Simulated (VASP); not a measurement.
# AlAu (R-3m) in VASP: a series of runs

The runs below take AlAu through single point, relaxation of cell and atoms, with PBE.

All numbers are computed with VASP 6.6.1; they aren't measurements. Logs are shortened: lines on timing, memory, paths and dates and some standing lists are left out, and cuts for length are marked.

### Step 1. The cell of the first run

It takes space group R-3m (No. 166, trigonal). The conventional cell has a = 3.162 Å, b = 3.162 Å, c = 12.044 Å, α = 90.00°, β = 90.00°, γ = 120.00°. Al (site symmetry -3m) has 6 Au at 2.71 Å and 6 Al at 3.16 Å within 3.6 Å. Within 3.6 Å of Au (site symmetry -3m) lie 6 Al at 2.71 Å and 6 Au at 3.16 Å.

### Step 2. Single point, PBE

INCAR reads:

```
PREC = Accurate
ENCUT = 520
EDIFF = 1E-6
ISMEAR = 0
SIGMA = 0.1
LREAL = False
LASPH = True
NELM = 60
ALGO = Fast
ISIF = 2
LWAVE = False
LCHARG = True
GGA = PE
LELF = True
LVHAR = True
NBANDS = 14
```

KPOINTS reads:

```
Automatic mesh
0
Gamma
  12 12 12
```

POSCAR reads:

```
AlAu
1.0
    3.8085384498      1.5726681666      1.5726681666
    1.5726681666      3.8085384498      1.5726681666
    1.5726681666      1.5726681666      3.8085384498
Al Au
1 1
Direct
    0.0000000000      0.0000000000      0.0000000000
    0.5000000000      0.5000000000      0.5000000000
```

Potentials or basis: VASP PAW PBE potentials, release 64 (Al, Au).

Started as:

```console
$ cat potpaw_PBE.64/Al/POTCAR potpaw_PBE.64/Au/POTCAR > POTCAR
$ mpirun -np 1 vasp_std > vasp.out
```

OUTCAR:

```text
PREC = Accurate
   ENCUT = 520
   EDIFF = 1E-6
   ISMEAR = 0
   LREAL = False
   LASPH = True
   NELM = 60
   ISIF = 2
   GGA = PE

 ion  position               nearest neighbor table
   1  0.000  0.000  0.000-   2 2.71   2 2.71   2 2.71   2 2.71   2 2.71   2 2.71
   2  0.500  0.500  0.500-   1 2.71   1 2.71   1 2.71   1 2.71   1 2.71   1 2.71

  LATTYP: Found a trigonal (rhomboedric) cell.
 ALAT       =     4.4103894894
 COS(alpha) =     0.7429963338

  Lattice vectors:

 A1 = (   3.8085384498,   1.5726681666,   1.5726681666)
 A2 = (   1.5726681666,   3.8085384498,   1.5726681666)
 A3 = (   1.5726681666,   1.5726681666,   3.8085384498)

Analysis of symmetry for initial positions (statically):
=====================================================================
 Subroutine PRICEL returns:
 Original cell was already a primitive cell.

 Routine SETGRP: Setting up the symmetry group for a
 trigonal (rhombohedral) supercell.

 Subroutine GETGRP returns: Found 12 space group operations
 (whereof 12 operations were pure point group operations)
 out of a pool of 12 trial point group operations.

The static configuration has the point symmetry D_3d.

Analysis of symmetry for dynamics (positions and initial velocities):
=====================================================================
 Subroutine PRICEL returns:
 Original cell was already a primitive cell.

 Routine SETGRP: Setting up the symmetry group for a
 trigonal (rhombohedral) supercell.

 Subroutine GETGRP returns: Found 12 space group operations
 (whereof 12 operations were pure point group operations)
 out of a pool of 12 trial point group operations.

The dynamic configuration has the point symmetry D_3d.

 Subroutine INISYM returns: Found 12 space group operations
 (whereof 12 operations are pure point group operations),
 and found     1 'primitive' translations

----------------------------------------------------------------------------------------

                                     Primitive cell

  volume of cell :      34.7632

  direct lattice vectors                    reciprocal lattice vectors
     3.808538450  1.572668167  1.572668167     0.346103664 -0.101149473 -0.101149473
     1.572668167  3.808538450  1.572668167    -0.101149473  0.346103664 -0.101149473
     1.572668167  1.572668167  3.808538450    -0.101149473 -0.101149473  0.346103664

  length of vectors
     4.410389489  4.410389489  4.410389489     0.374499905  0.374499905  0.374499905

  position of ions in fractional coordinates (direct lattice)
[... 85 lines left out ...]
   ISIF   =      2    stress and relaxation
   ISYM   =      2    0-nonsym 1-usesym 2-fastsym
   POTIM  = 0.5000    time-step for ionic-motion
   TEBEG  =    0.0;   TEEND  =   0.0 temperature during run
   PSTRESS=    0.0 pullay stress
   NELECT =      14.0000    total number of electrons
   NUPDOWN=      -1.0000    fix difference up-down
   EMIN   =  10.00;   EMAX   =-10.00  energy-range for DOS
   EFERMI =   0.00;   METHOD = LEGACY
   ISMEAR =     0;   SIGMA  =   0.10  broadening in eV -4-tet -1-fermi 0-gaus
   EFERMI_NEDOS =   21; number of points for ismear=-14 and -15
   IALGO  =     68    algorithm
   IMIX   =      4    mixing-type and parameters
     AMIX     =   0.40;   BMIX     =  1.00
     AMIX_MAG =   1.60;   BMIX_MAG =  1.00
  volume/ion in A,a.u.               =      17.38       117.30
  Fermi-wavevector in a.u.,A,eV,Ry     =   1.208957  2.284597 19.885959  1.461577
  Thomas-Fermi vector in A             =   2.344549
   LORBIT       =      0    0 simple, 1 ext, 2 COOP (PROOUT), +10 PAW based schemes
   GGA     = PE    functional components
   LHFCALC =     F    Hartree Fock is set to
   AEXX    =    0.0000 exact exchange contribution
   IVDW    =     0    specifies the selected vdW correction
   LEPSILON=     F    determine dielectric tensor
   LRPA    =     F    only Hartree local field effects (RPA)
 non-spin polarized calculation
 RMM-DIIS sequential band-by-band and
 Gauss-broadening in eV      SIGMA  =   0.10
  energy-cutoff  :      520.00
  volume of cell :       34.76
 maximum number of plane-waves:       947
 NGX is ok and might be reduce to    36
   NGX = 17   NGY = 17   NGZ = 17

 number of electron      13.9999999 magnetization

 Free energy of the ion-electron system (eV)
  ---------------------------------------------------
  ext. energy  EPLUGINS =         0.00000000
  ---------------------------------------------------
  free energy    TOTEN  =        -7.56426069 eV

  energy without entropy =       -7.56083281  energy(sigma->0) =       -7.56254675

 E-fermi :   8.4939     XC(G=0): -11.2744

 val. band max:        8.4669826076   @ k =  -0.1667  -0.4167   0.0833
 cond. band min:       8.5051737092   @ k =  -0.0833   0.0833   0.0833
 fundamental gap:      0.0381911017
 Fermi energy:         8.4939138873

 k-point     1 :       0.0000    0.0000    0.0000
  band No.  band energies     occupation
      1      -1.9539      2.00000
      2       2.3277      2.00000
      3       3.6031      2.00000
      4       3.6031      2.00000
      5       4.1609      2.00000
      6       4.1609      2.00000
      7       7.5137      2.00000
      8      11.4710      0.00000
      9      16.9702      0.00000
     10      16.9702      0.00000
     11      20.2532      0.00000
     12      20.4670      0.00000
     13      20.4670      0.00000
     14      22.1521      0.00000
[... 377 lines left out ...]
      1       2.0376      2.00000
      2       2.2767      2.00000
      3       3.0707      2.00000
      4       3.2910      2.00000
      5       4.0125      2.00000
      6       5.9388      2.00000
      7       7.0071      2.00000
      8      10.4225      0.00000
      9      12.3247      0.00000
     10      13.7954      0.00000
     11      14.2748      0.00000
     12      16.4106      0.00000
     13      19.5756      0.00000
     14      20.7232      0.00000

 [... further k-points ...]
[... 5 lines left out ...]
  --------------------------------------------------------------------------------------
  -------------------------------------------------------------------------------------
  Total       -0.0296466     -0.0296466     -0.0296466     -0.0093782     -0.0093782     -0.0093782
  in kB       -1.3663613     -1.3663613     -1.3663613     -0.4322243     -0.4322243     -0.4322243
  external PRESSURE =      -1.3663613 kB  Pullay stress =       0.0000000 kB

 VOLUME and BASIS-vectors are now :
 -----------------------------------------------------------------------------
  energy-cutoff  :      520.00
  volume of cell :       34.76
      direct lattice vectors                 reciprocal lattice vectors
     3.808538450  1.572668167  1.572668167     0.346103664 -0.101149473 -0.101149473
     1.572668167  3.808538450  1.572668167    -0.101149473  0.346103664 -0.101149473
     1.572668167  1.572668167  3.808538450    -0.101149473 -0.101149473  0.346103664

 POSITION                                       TOTAL-FORCE (eV/Angst)
 -----------------------------------------------------------------------------------
      0.00000      0.00000      0.00000         0.000000      0.000000     -0.000000
      3.47694      3.47694      3.47694        -0.000000     -0.000000      0.000000
 -----------------------------------------------------------------------------------
    total drift:                                0.000000      0.000000      0.000000

  FREE ENERGIE OF THE ION-ELECTRON SYSTEM (eV)
  ---------------------------------------------------
  free  energy   TOTEN  =        -7.5642606905 eV

  energy  without entropy=       -7.5608328085  energy(sigma->0) =       -7.56254675
```

stdout:

```text
POSCAR found type information on POSCAR AlAu
 POSCAR found :  2 types and       2 ions
 scaLAPACK will be used
 LDA part: xc-table for (Slater+PW92), standard interpolation
 POSCAR, INCAR and KPOINTS ok, starting setup
 FFT: planning ... GRIDC
 FFT: planning ... GRID_SOFT
 FFT: planning ... GRID
 WAVECAR not read
 entering main loop
```

Wall time 57 s (1 thread of Intel Xeon 6975P-C (Granite Rapids), shared host); peak memory 0.28 GiB.

Results:

- Free energy: -7.5643 eV
- Pressure: -0.1 GPa
- Band gap on the k mesh: zero (bands 7 and 8 overlap by 2.33 eV)

Caveat: spin-orbit coupling is left out, which moves the levels of the heavy elements.

### Step 3. Relaxation of cell and atoms, PBE

This run uses another cell than the first one, of 16.79 Å³/atom.

INCAR reads:

```
ALGO = Normal
EDIFF = 1E-6
EDIFFG = -0.005
ENCUT = 600
GGA = PE
IBRION = 2
ISIF = 3
ISMEAR = 0
LASPH = T
LCHARG = F
LREAL = F
LWAVE = F
NELM = 60
NSW = 100
PREC = Accurate
SIGMA = 0.1
```

KPOINTS reads:

```
k-points
0
Gamma
  12 12 12
```

POSCAR reads:

```
AlAu
1.0
    4.0650600000      2.0325300000      2.0325300000
    2.0325300000      4.0650600000      2.0325300000
    2.0325300000      2.0325300000      4.0650600000
Al Au
1 1
Direct
    0.0000000000      0.0000000000      0.0000000000
    0.5000000000      0.5000000000      0.5000000000
```

Potentials or basis: VASP PAW PBE potentials, release 64 (Al, Au).

Started as:

```console
$ cat potpaw_PBE.64/Al/POTCAR potpaw_PBE.64/Au/POTCAR > POTCAR
$ mpirun -np 1 vasp_std > vasp.out
```

Wall time 6.1 min (1 thread of Intel Xeon 6975P-C (Granite Rapids), shared host); peak memory 0.33 GiB.

The run converged. Its results:

```
Free energy                           : -7.5631 eV
Relaxed volume                        : 17.36 Å³/atom
Relaxed cell                          : a = 4.407 Å, b = 4.407 Å, c = 4.407 Å, α = 42.04°, β = 42.04°, γ = 42.04°
Space group after relaxing (to 0.1 Å) : R-3m (No. 166)
Energy gained by relaxing             : 134.3 meV/atom
Ionic steps                           : 9
Pressure after relaxing               : 0.0 GPa
Band gap on the k mesh                : zero (bands 7 and 8 overlap by 2.33 eV)
```

Step by step:
| step | energy change (eV) | largest force (eV/Å) | pressure (GPa) | volume (Å³) |
| --- | --- | --- | --- | --- |
| 1 | 0.0000 | 0.0000 | 1.22 | 33.59 |
| 2 | -0.1155 | 0.0000 | -1.64 | 34.17 |
| 3 | -0.2651 | 0.0000 | -1.78 | 35.37 |
| 4 | -0.2560 | 0.0000 | 3.53 | 33.91 |
| 5 | -0.2682 | 0.0000 | -0.14 | 34.87 |
| 6 | -0.2682 | 0.0000 | -0.10 | 34.86 |
| 7 | -0.2684 | 0.0000 | -0.06 | 34.82 |
| 8 | -0.2686 | 0.0000 | 0.05 | 34.69 |
| 9 | -0.2686 | 0.0000 | 0.02 | 34.73 |

Final structure:
```
Al Au
1.0
     3.80641    1.57076    1.57076
     1.57076    3.80641    1.57076
     1.57076    1.57076    3.80641
Al Au
1 1
Direct
  0.00000 0.00000 0.00000
  0.50000 0.50000 0.50000
```

Levels at points of the mesh, in eV from the Fermi level:
| k point | band 4 | band 5 | band 6 | band 7 | band 8 | band 9 | band 10 | band 11 |
| --- | --- | --- | --- | --- | --- | --- | --- | --- |
| (0.00, 0.00, 0.00) | -4.90 | -4.34 | -4.34 | -0.98 | 2.99 | 8.47 | 8.47 | 11.98 |
| (0.50, 0.00, 0.00) | -4.82 | -4.54 | -3.23 | -1.43 | 2.27 | 4.67 | 6.68 | 7.42 |
| (0.50, 0.50, 0.00) | -4.58 | -3.51 | -3.23 | -0.94 | -0.92 | 2.63 | 4.17 | 8.32 |
| (0.50, 0.50, 0.50) | -4.93 | -4.93 | -4.23 | -4.23 | 8.55 | 9.47 | 9.47 | 10.07 |

Caveat: spin-orbit coupling is left out, which moves the levels of the heavy elements.
